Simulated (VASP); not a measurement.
A convergence study with VASP on W (bcc): one setting is varied, all else stays as given below, so the limit is that of these other settings.

```yaml
crystal:
  lattice:
    - [-1.58000, 1.58000, 1.58000]
    - [1.58000, -1.58000, 1.58000]
    - [1.58000, 1.58000, -1.58000]
  atoms:
    - { symbol: W, position: [0.00000, 0.00000, 0.00000] }
```

Level of theory: LDA (Ceperley-Alder, Perdew-Zunger), VASP's LDA PAW potentials (set 64) (plane waves; VASP). The tightest run used: 550 eV cut-off, 26×26×26 Γ-centred mesh, tetrahedra with Blöchl corrections, potentials W_sv.

**Question.** The settings run are 3×3×3 mesh; 4×4×4 mesh; 5×5×5 mesh; 6×6×6 mesh; 7×7×7 mesh; 8×8×8 mesh; 9×9×9 mesh; 10×10×10 mesh; 11×11×11 mesh; 12×12×12 mesh; 13×13×13 mesh; 14×14×14 mesh; 15×15×15 mesh; 16×16×16 mesh; 17×17×17 mesh; 18×18×18 mesh; 19×19×19 mesh; 20×20×20 mesh; 21×21×21 mesh; 22×22×22 mesh; 23×23×23 mesh; 24×24×24 mesh; 25×25×25 mesh; 26×26×26 mesh. From which on does the stress (every component) stay within 0.2 GPa of the tightest run?

**Answer.** From 16×16×16 mesh on: it is off by 0.17 there and by no more than 0.2 in any finer run, while 15×15×15 mesh is off by 0.26.
```csv
setting,E (eV/atom),pressure (GPa),irreducible k-points,difference judged (GPa)
3×3×3 mesh,-13.7152,3.00,4,8.63
4×4×4 mesh,-13.9678,-2.56,8,3.06
5×5×5 mesh,-14.1110,-4.82,10,0.81
6×6×6 mesh,-14.0890,-4.98,16,0.64
7×7×7 mesh,-14.0587,-4.06,20,1.56
8×8×8 mesh,-14.0954,-4.81,29,0.81
9×9×9 mesh,-14.0990,-4.93,35,0.69
10×10×10 mesh,-14.0924,-4.95,47,0.67
11×11×11 mesh,-14.0955,-5.04,56,0.59
12×12×12 mesh,-14.0993,-5.17,72,0.45
13×13×13 mesh,-14.0998,-5.31,84,0.32
14×14×14 mesh,-14.0978,-5.31,104,0.31
15×15×15 mesh,-14.0992,-5.36,120,0.26
16×16×16 mesh,-14.0997,-5.45,145,0.17
17×17×17 mesh,-14.0993,-5.48,165,0.15
18×18×18 mesh,-14.0999,-5.48,195,0.15
19×19×19 mesh,-14.1003,-5.53,220,0.09
20×20×20 mesh,-14.0999,-5.54,256,0.08
21×21×21 mesh,-14.0996,-5.52,286,0.10
22×22×22 mesh,-14.1001,-5.56,328,0.06
23×23×23 mesh,-14.1003,-5.59,364,0.03
24×24×24 mesh,-14.1001,-5.60,413,0.03
25×25×25 mesh,-14.1000,-5.60,455,0.03
26×26×26 mesh,-14.1002,-5.62,511,0.00
```

The compound is W in the bcc structure. The cell was not relaxed at this level. In metals, tetrahedra with Blöchl corrections give stresses that aren't fully consistent with the energy, as the method isn't variational for partial occupations. The pressure here still drifts downwards at the densest meshes while the energy has settled, so the tightest run is a reference and not the converged limit, and the mesh needed with another smearing can differ.
